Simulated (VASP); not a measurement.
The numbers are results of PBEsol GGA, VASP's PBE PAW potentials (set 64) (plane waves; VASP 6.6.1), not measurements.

VASP input:

**KPOINTS**
```
Automatic mesh
0
Gamma
6 6 6
0 0 0
```

**INCAR**
```
SYSTEM = PdF4
PREC = Accurate; ENCUT = 520; LREAL = F
LASPH = T
EDIFF = 1E-7; NELM = 100; ALGO = Normal
LMAXMIX = 4
ISMEAR = 0; SIGMA = 0.01
GGA = PS
ISIF = 2
LWAVE = F; LCHARG = F
DIPOL = 0.123 0.137 0.151
LCALCPOL = T
```

**POSCAR**
```
PdF4
1.0
  0.0000000000   4.6880320816   2.9079007482
  4.5925785492   0.0000000000   2.9079007482
  4.5925785492   4.6880320816   0.0000000000
Pd F
2 8
Cartesian
  4.5925785492   4.6880320816   2.0041251957
  6.8888678238   7.0320481224   3.4580755698
  8.0408214075   8.2029330680   4.1183768882
  5.7369142401   5.8611631768   4.1183768882
  3.4406249655   5.8589170272   2.6644265141
  5.7445321329   3.5171471360   2.6644265141
  1.1443356904   3.5149009864   2.7977742516
  8.0408214080   5.8611631768   2.7977742516
  1.1519535842   1.1708849456   1.3438238775
  3.4406249650   3.5171471360   1.3438238775
```

POTCAR, in this order: Pd F (PBE.64 set). Program: vasp_std.

The run wrote:

File OUTCAR:
```
 ion  position               nearest neighbor table
   1  0.345  0.345  0.655-   5 1.77   6 1.77   9 1.77  10 1.77
   2  0.595  0.595  0.905-   3 1.77   4 1.77   7 1.77   8 1.77
   3  0.708  0.709  0.042-   2 1.77
   4  0.709  0.708  0.542-   2 1.77
   5  0.708  0.208  0.541-   1 1.77
   6  0.208  0.708  0.542-   1 1.77
   7  0.731  0.231  0.018-   2 1.77
   8  0.231  0.731  0.019-   2 1.77
   9  0.231  0.232  0.019-   1 1.77
  10  0.232  0.231  0.519-   1 1.77
  LATTYP: Found a face centered orthorhombic cell.
 ALAT       =     5.8158014964
 B/A-ratio  =     1.5793450145
 C/A-ratio  =     1.6121705957
 Subroutine PRICEL returns:
 Original cell was already a primitive cell.
 Subroutine GETGRP returns: Found  8 space group operations
The static configuration has the point symmetry C_2 .
 The point group associated with its full space group is D_2h.
The dynamic configuration has the point symmetry C_2 .
 Subroutine INISYM returns: Found  8 space group operations
 Subroutine IBZKPT returns following result:
 Found     46 irreducible k-points:

 Following reciprocal coordinates:
            Coordinates               Weight
  0.000000  0.000000  0.000000      1.000000
  0.166667 -0.000000  0.000000      8.000000
  0.333333  0.000000  0.000000      8.000000
  0.500000  0.000000  0.000000      4.000000
  0.166667  0.166667  0.000000      2.000000
  0.333333  0.166667  0.000000      8.000000
  0.500000  0.166667  0.000000      8.000000
 -0.333333  0.166667  0.000000      8.000000
 -0.166667  0.166667 -0.000000      4.000000
  0.333333  0.333333  0.000000      2.000000
  0.500000  0.333333  0.000000      8.000000
 -0.333333  0.333333 -0.000000      4.000000
  0.500000  0.500000  0.000000      1.000000
  0.166667  0.000000  0.166667      2.000000
  0.333333  0.000000  0.166667      8.000000
  0.500000 -0.000000  0.166667      8.000000
 -0.333333  0.000000  0.166667      8.000000
 -0.166667  0.000000  0.166667      4.000000
  0.000000  0.166667  0.166667      2.000000
  0.333333  0.166667  0.166667      4.000000
  0.500000  0.166667  0.166667      8.000000
 -0.333333  0.166667  0.166667      8.000000
 -0.166667  0.166667  0.166667      8.000000
  0.500000  0.333333  0.166667      4.000000
 -0.333333  0.333333  0.166667      8.000000
 -0.166667  0.333333  0.166667      4.000000
  0.333333  0.500000  0.166667      4.000000
 -0.333333  0.500000  0.166667      2.000000
  0.333333 -0.333333  0.166667      8.000000
  0.500000 -0.333333  0.166667      2.000000
  0.333333 -0.166667  0.166667      4.000000
  0.333333  0.000000  0.333333      2.000000
  0.500000 -0.000000  0.333333      8.000000
 -0.333333  0.000000  0.333333      4.000000
  0.500000  0.166667  0.333333      4.000000
 -0.333333  0.166667  0.333333      8.000000
 -0.166667  0.166667  0.333333      4.000000
  0.000000  0.333333  0.333333      2.000000
 -0.333333  0.333333  0.333333      4.000000
 -0.166667  0.333333  0.333333      8.000000
 Subroutine IBZKPT_HF returns following result:
   k-points           NKPTS =     46   k-points in BZ     NKDIM =     46   number of bands    NBANDS=     45
   number of dos      NEDOS =    301   number of ions     NIONS =     10
   total plane-waves  NPLWV =  84000
   dimension x,y,z NGX =    42 NGY =   40 NGZ =   50
   dimension x,y,z NGXF=    84 NGYF=   80 NGZF=  100
   ions per type =               2   8
   PREC   = accura    normal or accurate (medium, high low for compatibility)
...
```

File OSZICAR:
```
       N       E                     dE             d eps       ncg     rms          rms(c)
DAV:   1     0.614105379042E+03    0.61411E+03   -0.44618E+04  4148   0.166E+03
DAV:   2    -0.645893416118E+01   -0.62056E+03   -0.59853E+03  4750   0.403E+02
DAV:   3    -0.449623321208E+02   -0.38503E+02   -0.38208E+02  4510   0.108E+02
DAV:   4    -0.453788132712E+02   -0.41648E+00   -0.41608E+00  4570   0.120E+01
DAV:   5    -0.453847041051E+02   -0.58908E-02   -0.58886E-02  4515   0.135E+00    0.602E+01
DAV:   6    -0.354016629334E+02    0.99830E+01   -0.48126E+01  4425   0.609E+01    0.380E+01
DAV:   7    -0.337924934517E+02    0.16092E+01   -0.11279E+01  4400   0.360E+01    0.221E+01
DAV:   8    -0.334430124282E+02    0.34948E+00   -0.18536E+00  4525   0.125E+01    0.336E+00
DAV:   9    -0.334347947532E+02    0.82177E-02   -0.16573E-01  4450   0.270E+00    0.127E+00
DAV:  10    -0.334269472800E+02    0.78475E-02   -0.13535E-02  4510   0.904E-01    0.471E-01
DAV:  11    -0.334258800050E+02    0.10673E-02   -0.81440E-03  4465   0.593E-01    0.950E-02
DAV:  12    -0.334258197566E+02    0.60248E-04   -0.13325E-03  4450   0.236E-01    0.472E-02
DAV:  13    -0.334258166482E+02    0.31083E-05   -0.17350E-05  4668   0.311E-02    0.216E-02
DAV:  14    -0.334258144301E+02    0.22182E-05   -0.78152E-06  4535   0.154E-02    0.774E-03
DAV:  15    -0.334258146716E+02   -0.24156E-06   -0.88481E-07  4172   0.792E-03    0.324E-03
DAV:  16    -0.334258146633E+02    0.82955E-08   -0.60751E-08  2525   0.206E-03
   1 F= -.33425815E+02 E0= -.33425799E+02  d E =-.318031E-04
```

OUTCAR:
```
------------------------ aborting loop because EDIFF is reached ----------------------------------------
  FORCE on cell =-STRESS in cart. coord.  units (eV):
  Direction    XX          YY          ZZ          XY          YZ          ZX
  --------------------------------------------------------------------------------------
  Total       25.5606536     26.0749831      0.1238467      0.0000000      0.0000000      0.0000000
  in kB      327.0587665    333.6398170      1.5846676      0.0000000      0.0000000      0.0000000
  external PRESSURE =     220.7610837 kB  Pullay stress =       0.0000000 kB
  volume of cell :      125.22
      direct lattice vectors                 reciprocal lattice vectors
     0.000000000  4.688032082  2.907900748    -0.108871301  0.106654560  0.171945346
     4.592578549  0.000000000  2.907900748     0.108871301 -0.106654560  0.171945346
     4.592578549  4.688032082  0.000000000     0.108871301  0.106654560 -0.171945346
 POSITION                                       TOTAL-FORCE (eV/Angst)
 -----------------------------------------------------------------------------------
      4.59258      4.68803      2.00413         0.000000      0.000000      0.000000
      6.88887      7.03205      3.45808        -0.000000     -0.000000     -0.000000
      3.44824      3.51490      4.11838         2.461622      2.526132      0.267517
      5.73691      5.86116      4.11838        -2.461622     -2.526132      0.267517
      3.44062      5.85892      2.66443        -2.461622      2.526132      0.267517
      5.74453      3.51715      2.66443         2.461622     -2.526132      0.267517
      1.14434      3.51490      2.79777        -2.461622      2.526132     -0.267517
      3.44824      1.17313      2.79777         2.461622     -2.526132     -0.267517
      1.15195      1.17088      1.34382         2.461622      2.526132     -0.267517
      3.44062      3.51715      1.34382        -2.461622     -2.526132     -0.267517
 -----------------------------------------------------------------------------------
    total drift:                               -0.000051      0.000035     -0.000040
  FREE ENERGIE OF THE ION-ELECTRON SYSTEM (eV)
  ---------------------------------------------------
  free  energy   TOTEN  =       -33.4258146633 eV

  energy  without entropy=      -33.4257828602  energy(sigma->0) =      -33.42579876
```
(Selected blocks of OUTCAR.)

The structure comes from a computed database's PdF4 entry (Fdd2); how it stands against other phases isn't given here. It was relaxed first. The relaxed cell has space group Fddd.
